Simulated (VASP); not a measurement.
Input of a VASP 6.6.1 run:

The input INCAR:

```
PREC = Accurate
ENCUT = 520
EDIFF = 1E-6
ISMEAR = 0
SIGMA = 0.01
LREAL = F
LASPH = T
NELM = 100
ALGO = Normal
ISIF = 2
LWAVE = F
LCHARG = F
GGA = PE
ICORELEVEL = 1
```

The input KPOINTS:

```
Automatic mesh
0
Gamma
  1 1 1
```

File POSCAR:

```
HfH17C6N3
1.0
   14.4198840000      0.0000000000      0.0000000000
    0.0000000000     14.6198840000      0.0000000000
    0.0000000000      0.0000000000     14.8198840000
Hf N C H
1 3 6 17
Direct
    0.5325219000      0.5017418700      0.4969968700
    0.5930834100      0.5952949400      0.5830024000
    0.6030960400      0.4124551200      0.4151553400
    0.3985037600      0.4772126100      0.5082327900
    0.6906844700      0.6102985500      0.6020868300
    0.5348762200      0.6571512500      0.6354378300
    0.5636326200      0.3366708000      0.3643820700
    0.7026470500      0.4196458700      0.4009943000
    0.4051222600      0.5482306200      0.4352675800
    0.3096338400      0.4600403800      0.5490239300
    0.7347846200      0.5630528300      0.5633329500
    0.7125382600      0.6807805000      0.5849192200
    0.7068994500      0.5997566100      0.6743970500
    0.5508106000      0.7296320500      0.6204956100
    0.4610399800      0.6461116200      0.6202180100
    0.5444927300      0.6472616300      0.7089169500
    0.4884347200      0.3327323900      0.3753208900
    0.5759182300      0.3445394600      0.2910830500
    0.5943755200      0.2703679500      0.3846789900
    0.7399424300      0.3574372400      0.4233743700
    0.7198216700      0.4303273500      0.3289754500
    0.7321285000      0.4778986600      0.4385746900
    0.3791882100      0.5255106700      0.3689762300
    0.3719802500      0.6136264800      0.4544391800
    0.2776070900      0.5234653000      0.5755427600
    0.2600575700      0.4302971200      0.5002638300
    0.3166932500      0.4116260400      0.6054501500
```

Potentials or basis: VASP PAW PBE potentials, release 64 (Hf_pv, N, C, H).

Command:

```sh
$ cat potpaw_PBE.64/Hf_pv/POTCAR potpaw_PBE.64/N/POTCAR potpaw_PBE.64/C/POTCAR potpaw_PBE.64/H/POTCAR > POTCAR
$ mpirun -np 8 vasp_gam > vasp.out
```

**Question.** Estimate the largest force.

**Answer.** 0.120 eV/Å.

**Question.** Predict the gap between the frontier levels.

**Answer.** 2.46 eV.

Core levels (eV, on the scale of the bands):
```csv
atom,levels
1 Hf,"1s -65259.0, 2s -11157.6, 2p -9794.9, 3s -2541.0, 3p -2134.1, 3d -1653.2, 4s -510.5, 4p -377.1, 4d -204.8, 4f -15.1, 5s -65.3"
2 N,1s -380.0
3 N,1s -380.0
4 N,1s -379.7
5 C,1s -269.4
6 C,1s -269.3
```

Caveat: spin-orbit coupling is left out, which moves the levels of the heavy elements. A hybrid or GW would open this gap; PBE tends to underestimate it.

The VASP run behind this (27 atoms in its input) took 66 s of wall time on 8 MPI ranks of Intel Xeon 6975P-C (Granite Rapids). The host was shared with other jobs.
